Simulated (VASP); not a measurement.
OSZICAR of a VASP run on AlN (zinc blende):

### OSZICAR
```
       N       E                     dE             d eps       ncg     rms          rms(c)
DAV:   1    -0.897392380746E+01   -0.89739E+01   -0.39617E+03   848   0.791E+02
DAV:   2    -0.332778682398E+02   -0.24304E+02   -0.23256E+02  1032   0.140E+02
DAV:   3    -0.336676587651E+02   -0.38979E+00   -0.38979E+00   904   0.217E+01
DAV:   4    -0.336687538981E+02   -0.10951E-02   -0.10951E-02  1072   0.107E+00
DAV:   5    -0.336687553582E+02   -0.14601E-05   -0.14601E-05   912   0.285E-02    0.102E+01
DAV:   6    -0.192320360003E+02    0.14437E+02   -0.21885E+01   800   0.301E+01    0.433E+00
DAV:   7    -0.209234380139E+02   -0.16914E+01   -0.19458E+00   768   0.134E+01    0.336E+00
DAV:   8    -0.208830726699E+02    0.40365E-01   -0.17596E+00   768   0.115E+01    0.138E+00
DAV:   9    -0.208602243863E+02    0.22848E-01   -0.10269E+00   752   0.101E+01    0.518E-01
DAV:  10    -0.209898988775E+02   -0.12967E+00   -0.12256E-01   752   0.460E+00    0.474E-01
DAV:  11    -0.209962396016E+02   -0.63407E-02   -0.28726E-03  1056   0.641E-01    0.346E-01
DAV:  12    -0.209941128502E+02    0.21268E-02   -0.16306E-02   752   0.147E+00    0.140E-01
DAV:  13    -0.210029108606E+02   -0.87980E-02   -0.77843E-03   752   0.120E+00    0.348E-02
DAV:  14    -0.210032134617E+02   -0.30260E-03   -0.18350E-04   816   0.180E-01    0.284E-02
DAV:  15    -0.210031544561E+02    0.59006E-04   -0.63044E-05   752   0.115E-01    0.123E-02
DAV:  16    -0.210032020422E+02   -0.47586E-04   -0.10091E-04   768   0.153E-01    0.246E-02
DAV:  17    -0.210032802545E+02   -0.78212E-04   -0.48063E-05   752   0.852E-02    0.194E-02
DAV:  18    -0.210032729931E+02    0.72614E-05   -0.37104E-06  1016   0.187E-02    0.636E-03
DAV:  19    -0.210032697171E+02    0.32760E-05   -0.56424E-07   760   0.954E-03    0.170E-03
DAV:  20    -0.210032677962E+02    0.19209E-05   -0.12837E-07   768   0.475E-03    0.357E-04
DAV:  21    -0.210032664131E+02    0.13831E-05   -0.30612E-08   488   0.272E-03    0.585E-04
DAV:  22    -0.210032648192E+02    0.15939E-05   -0.58868E-08   768   0.301E-03    0.133E-04
DAV:  23    -0.210032651715E+02   -0.35226E-06   -0.28624E-09   384   0.744E-04    0.141E-04
DAV:  24    -0.210032650483E+02    0.12318E-06   -0.39820E-10   400   0.267E-04    0.802E-05
DAV:  25    -0.210032651688E+02   -0.12055E-06   -0.27568E-10   384   0.242E-04    0.610E-05
DAV:  26    -0.210032651748E+02   -0.59449E-08   -0.59077E-11   376   0.104E-04
   1 F= -.21003265E+02 E0= -.21003265E+02  d E =-.306826E-19
```

Question: Which electronic solver shows in the log?

Answer: It is blocked Davidson (ALGO = Normal, or the opening steps of other solvers). The INCAR had ALGO = Normal.

Question: Can the final energy be trusted as converged?

Answer: Self-consistency was reached. It stopped with EDIFF = 1E-7, NELM = 100 (MS2 meta-GGA, plane waves, VASP's PBE PAW potentials (set 64)).

The compound is AlN in the zinc blende structure, a metastable form; wurtzite is the usual one. This cell is one point of a volume scan, at 1.03 of the reference volume.
